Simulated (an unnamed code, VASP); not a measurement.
# Te2W in two plane-wave programs, part 2 of 2

Aim: how closely do two programs agree when they are given the same cell, functional and k mesh? Of the first pair: The structure shown is the start of the unnamed-code relaxation below; VASP solves that cell, so the two are compared at the walk's first step.

VASP 6.6.1 and the unnamed code.

So far: Set-up; the unnamed code: relaxation, PBE; VASP: single point, PBE, start cell, pair 1.

## Step 3: VASP: single point, PBE, start cell, pair 1 (continued)

Level of this step: PBE, no spin polarisation; plane waves and PAW (W, Te) (VASP).

Numbers of over 12 decimals in the logs are rounded to 6 here.

From OUTCAR (step 3):

```text
ion  position               nearest neighbor table
   1  0.333  0.667  0.284-   3 3.06   2 3.06   3 3.06   2 3.06   3 3.06   2 3.06
   2  0.667  0.333  0.346-   1 3.06   1 3.06   1 3.06
   3  0.667  0.333  0.222-   1 3.06   1 3.06   1 3.06

  LATTYP: Found a hexagonal cell.
 ALAT       =     4.0449020000
 C/A-ratio  =     7.8367055617

 Subroutine GETGRP returns: Found 12 space group operations
 (whereof  6 operations were pure point group operations)

The static configuration has the point symmetry C_3v.
 The point group associated with its full space group is D_3h.

 Found      7 irreducible k-points:

   k-points           NKPTS =      7   k-points in BZ     NKDIM =      7   number of bands    NBANDS=     15

   dimension x,y,z NGX =    30 NGY =   30 NGZ =  240
   dimension x,y,z NGXF=    60 NGYF=   60 NGZF=  480

   ENCUT  =  520.0 eV  38.22 Ry    6.18 a.u.   7.52  7.52 58.94*2*pi/ulx,y,z

   NELECT =      18.0000    total number of electrons

 k-points in reciprocal lattice and weights: Automatic mesh
   0.00000000  0.00000000  0.00000000       0.028
   0.16666667  0.00000000  0.00000000       0.167
   0.33333333  0.00000000  0.00000000       0.167
   0.50000000  0.00000000  0.00000000       0.083
   0.16666667  0.16666667  0.00000000       0.167
   0.33333333  0.16666667  0.00000000       0.333
   0.33333333  0.33333333  0.00000000       0.056

 dipolmoment           0.000000      0.000000      0.000002 electrons x Angstroem

 average (electrostatic) potential at core
       1 -49.2389       2 -97.0438       3 -97.0438

 E-fermi :  -2.5512

 k-point     1 :       0.0000    0.0000    0.0000
  band No.  band energies     occupation
    ...
      5      -4.2239      2.00000
      6      -4.1149      2.00000
      7      -3.6887      2.00000
      8      -3.6887      2.00000
      9      -2.9381      2.00000
     10      -1.0598      0.00000
     11      -1.0598      0.00000
     12      -1.0181      0.00000
     13      -1.0181      0.00000
     14       0.0345      0.00000
    ...

 k-point     2 :       0.1667    0.0000    0.0000
  band No.  band energies     occupation
    ...
      5      -4.5414      2.00000
      6      -4.0758      2.00000
      7      -3.9938      2.00000
      8      -3.7692      2.00000
      9      -3.0746      2.00000
     10      -1.5547      0.00000
     11      -1.4448      0.00000
     12      -1.3261      0.00000
     13      -0.8246      0.00000
     14       0.8310      0.00000
    ...

 k-point     3 :       0.3333    0.0000    0.0000
  band No.  band energies     occupation
    ...
      5      -5.5085      2.00000
      6      -4.4664      2.00000
      7      -4.1119      2.00000
      8      -3.7738      2.00000
      9      -3.3505      2.00000
     10      -1.7706      0.00000
     11      -1.7234      0.00000
     12      -1.0121      0.00000
     13      -0.5226      0.00000
     14       0.4988      0.00000
    ...

  Total      -10.2430639    -10.2430646    -11.1251115      0.0000000      0.0000000      0.0000000
  in kB      -36.5386315    -36.5386338    -39.6850349      0.0000000      0.0000000      0.0000000
  external PRESSURE =     -37.5874334 kB  Pullay stress =       0.0000000 kB

  energy-cutoff  :      520.00
  volume of cell :      449.15
      direct lattice vectors                 reciprocal lattice vectors
     4.044902000  0.000000000  0.000000000     0.247224778  0.142735288  0.000000000
    -2.022451000  3.502988000  0.000000000     0.000000000  0.285470575  0.000000000
     0.000000000  0.000000000 31.698706000     0.000000000  0.000000000  0.031547029

 POSITION                                       TOTAL-FORCE (eV/Angst)
 -----------------------------------------------------------------------------------
      0.00000      2.33532      9.00000        -0.000000      0.000000      0.000000
      2.02245      1.16766     10.97468         0.000000     -0.000000     -2.814268
      2.02245      1.16766      7.02532         0.000000     -0.000000      2.814268
 -----------------------------------------------------------------------------------
    total drift:                                0.000000     -0.000193      0.000012

  FREE ENERGIE OF THE ION-ELECTRON SYSTEM (eV)
  ---------------------------------------------------
  free  energy   TOTEN  =       -17.3472369021 eV

  energy  without entropy=      -17.3472367687  energy(sigma->0) =      -17.34723684

 vacuum level on the upper side and lower side of the slab         1.993         1.993

 total charge
# of ion       s       p       d       tot
------------------------------------------
    1        0.425   0.290   3.667   4.381
    2        1.387   1.853   0.026   3.265
    3        1.387   1.853   0.026   3.265
--------------------------------------------------
tot          3.199   3.995   3.718  10.912

[... 3 further parts left out ...]
```

This run has no spin polarisation, so a moment on W, if there is one, isn't seen. The data set W keeps the semicore shell frozen, which is cheaper and a little less accurate.

## Step 4: Differences

Known differences besides the potentials themselves: the unnamed code cuts the interaction across the vacuum, VASP repeats the sheet with a dipole correction (LDIPOL); the data sets hold 46 valence electrons in the unnamed code (on its default PAW (the set named soft_2) files) and 18 in VASP; the cutoff is 420 eV in the unnamed code and 520 eV in VASP. Total energies have different zeros and are not compared.

Forces (eV/Å; atoms numbered as in POSCAR):

| atom | unnamed code x, y, z | VASP x, y, z |
| --- | --- | --- |
| W1 | 0.000, 0.000, 0.000 | 0.000, 0.000, 0.000 |
| Te2 | 0.000, 0.000, -2.768 | 0.000, 0.000, -2.814 |
| Te3 | 0.000, 0.000, 2.768 | 0.000, 0.000, 2.814 |

The forces differ by 22 meV/Å r.m.s., which is 1.7 % of the r.m.s. force of 1.327 eV/Å (both taken over all components). Where the cell holds vacuum, a pressure given here is an average over it and none of the material.

## Step 5: unnamed code: relaxation, PBE

This run makes the geometry at which the two programs are then compared.

The structure compared here is the end of the unnamed-code relaxation.

This is the run of step 2 again, met here at its other cell.

## Step 6: VASP: single point, PBE, relaxed cell, pair 2

The same cell, functional, mesh and smearing now go to VASP, with its own data sets.

INCAR reads:

```
SYSTEM = Te2W
PREC = Accurate
ENCUT = 520
EDIFF = 1E-06
NELM = 120
ISMEAR = -1
SIGMA = 0.02
LREAL = .FALSE.
ALGO = Normal
GGA = PE
NBANDS = 15
LASPH = .TRUE.
LORBIT = 11
LWAVE = .FALSE.
LCHARG = .FALSE.
ISIF = 2
LDIPOL = .TRUE.
IDIPOL = 3
DIPOL = 0.5 0.5 0.284
LVHAR = .TRUE.
GGA_COMPAT = .FALSE.
EFERMI = MIDGAP
NELMDL = -8
```

POSCAR reads:

```
Te2W
1.0
    3.5578959252      0.0000000000      0.0000000000
   -1.7789479626      3.0812282553      0.0000000000
    0.0000000000      0.0000000000     31.6987057624
W Te
1 2
Direct
    0.3333333333      0.6666666667      0.2839232639
    0.6666666667      0.3333333333      0.3411566972
    0.6666666667      0.3333333333      0.2266898305
```

KPOINTS reads:

```
Automatic mesh
0
Gamma
6 6 1
0 0 0
```

Potentials, in the order of the species: W and Te (PBE family, release 64).

On the command line:

```console
$ mpirun -np 1 vasp_std
```

Log:

```text
[... set-up lines as in an earlier step ...]
 entering main loop
       N       E                     dE             d eps       ncg     rms          rms(c)
DAV:   1     0.118684779277E+03    0.11868E+03   -0.52324E+03   210   0.817E+02
DAV:   2    -0.525672764307E+01   -0.12394E+03   -0.11473E+03   320   0.136E+02
DAV:   3    -0.197334052116E+02   -0.14477E+02   -0.14264E+02   301   0.583E+01
DAV:   4    -0.202238047690E+02   -0.49040E+00   -0.48639E+00   304   0.134E+01
[...]
DAV:  23    -0.194780911225E+02   -0.16084E-05   -0.36486E-08   189   0.992E-04    0.213E-03
DAV:  24    -0.194780946791E+02   -0.35566E-05   -0.10545E-07   175   0.130E-03    0.699E-04
DAV:  25    -0.194780955376E+02   -0.85854E-06   -0.21518E-08   189   0.673E-04
   1 F= -.19478096E+02 E0= -.19478096E+02  d E =-.462467E-12
```

From OUTCAR (step 6):

```text
  Total       -0.2324182     -0.2324182     -0.2700233      0.0000000     -0.0000000      0.0000000
  in kB       -1.0715736     -1.0715736     -1.2449537      0.0000000     -0.0000000      0.0000000
  external PRESSURE =      -1.1293670 kB  Pullay stress =       0.0000000 kB

 POSITION                                       TOTAL-FORCE (eV/Angst)
 -----------------------------------------------------------------------------------
     -0.00000      2.05415      9.00000         0.000000      0.000000      0.000000
      1.77895      1.02708     10.81423         0.000000      0.000000     -0.071147
      1.77895      1.02708      7.18577        -0.000000      0.000000      0.071147
 -----------------------------------------------------------------------------------
    total drift:                                0.000000     -0.000000      0.000019

  FREE ENERGIE OF THE ION-ELECTRON SYSTEM (eV)
  ---------------------------------------------------
  free  energy   TOTEN  =       -19.4780955376 eV

  energy  without entropy=      -19.4780955376  energy(sigma->0) =      -19.47809554

[... 1 part as in an earlier step ...]

[... 2 further parts left out ...]
[key lines of the parts left out:]
E-fermi :  -1.6083
```

## Step 7: Differences

What differs besides the data sets and the points named for the pairs above, as far as they apply: the data sets hold 46 valence electrons in the unnamed code (on its default PAW (the set named soft_2) files) and 18 in VASP. Total energies have different zeros and are not compared.

Compared:

| quantity | unnamed code | VASP | difference |
| --- | --- | --- | --- |
| gap on the k mesh (eV) | 1.061 | 1.052 | +0.010 |

Forces (eV/Å; atoms numbered as in POSCAR):

| atom | unnamed code x, y, z | VASP x, y, z |
| --- | --- | --- |
| W1 | 0.000, 0.000, 0.000 | 0.000, 0.000, 0.000 |
| Te2 | 0.000, 0.000, 0.000 | 0.000, 0.000, -0.071 |
| Te3 | 0.000, 0.000, 0.000 | 0.000, 0.000, 0.071 |

The forces differ by 34 meV/Å r.m.s., where the r.m.s. force is 0.000 eV/Å in the unnamed code and 0.034 eV/Å in VASP: the atoms lie near their places of rest in the unnamed code, so a percentage would say little (all taken over all components). A gap on the mesh is an upper bound, since the band edges may lie between its points; neither run holds spin-orbit coupling, which can move the band edges of a compound of W. Where the cell holds vacuum, a pressure given here is an average over it and none of the material.

## Step 8: What came out

- r.m.s. force difference (single point, PBE, start cell, pair 1): 1.7 % of the r.m.s. force
- r.m.s. force difference (single point, PBE, relaxed cell, pair 2): 34 meV/Å

What this shows: The r.m.s. force difference is 34 meV/Å (single point, PBE, relaxed cell, pair 2), beyond the 12 meV/Å picked in this series as the mark of a large difference. The data sets hold unlike numbers of valence electrons (46 in the unnamed code and 18 in VASP), so part of the differences may come from the potentials. What causes the difference of the single point, PBE, relaxed cell, pair 2 pair stays open here. How closely two codes agree says nothing of how well the functional describes the real material.

[Lines on the potential files, build, host, timing and source positions are cut from VASP's logs without a mark.]

[Logs are printed without paths, hosts, clocks, repeated set-up lines and the standing remarks that a program may print on its own settings, such as how far it seeks lower states.]

[Hosts, paths, dates, database ids (printed as entryN), source tags and the programs' standing remarks are cut or masked in the printed files.]

[VASP runs that did not converge can be left out without a line of their own.]
